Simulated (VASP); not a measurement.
# Calculated records

## A metal, barrier and metal stack: Ta8B5P4 (Ta/BP/Ta)

The cell holds 17 atoms: 8 Ta, 5 B and 4 P. Cell: a = 3.310 Å, b = 3.310 Å, c = 37.065 Å, α = 90.0°, β = 90.0°, γ = 90.0°. It derives from  (Ta/BP/Ta). Vacuum lies along c.

| Quantity | Value |
| --- | --- |
| method | PBE, spin-polarised, with small moments to start from; plane waves and PAW (Ta, B, P) (and 1 further level or step) |
| program | VASP 6.6.1 |
| settings of one run | PAW datasets (Ta, B, P), PAW release PBE 64, 8×8×1 k-mesh, ENCUT 320 eV, ISMEAR -1, SIGMA 0.1 eV |
| notes | Values taken over the cell’s volume include its vacuum. Spin-orbit coupling is left out, which matters for the heavy elements here. The cell in the plane was kept as given and was not relaxed here. |
| work function of the clean slab | 3.80 eV |
| work function of the lower face | 3.80 eV |

The work function is 3.80 eV at both faces. At the Fermi level the layers hold between 0.021 and 0.75 states/eV an atom; the least lies at a height of 17.4 Å.

Measured cost of this study's runs, whether or not they are used above (VASP, PBE, spin-polarised, Ta8B5P4, 17 atoms, k-mesh 8×8×1, cutoff 320 eV), all on 4 MPI ranks of Intel Xeon 6975P-C (Granite Rapids), shared host:

| run | wall time |
| --- | --- |
| relaxation of atoms | 7.7 min |
| SCF and DOS | 1.7 min |

[Hosts, paths, dates, database ids (printed as entryN), source tags and the programs' standing remarks are cut or masked in the printed files.]

[Runs that stopped without an error message from VASP are left out.]

[In band tables of VASP the shares of atoms and orbitals are scaled to a sum of 1 inside the atoms' spheres.]
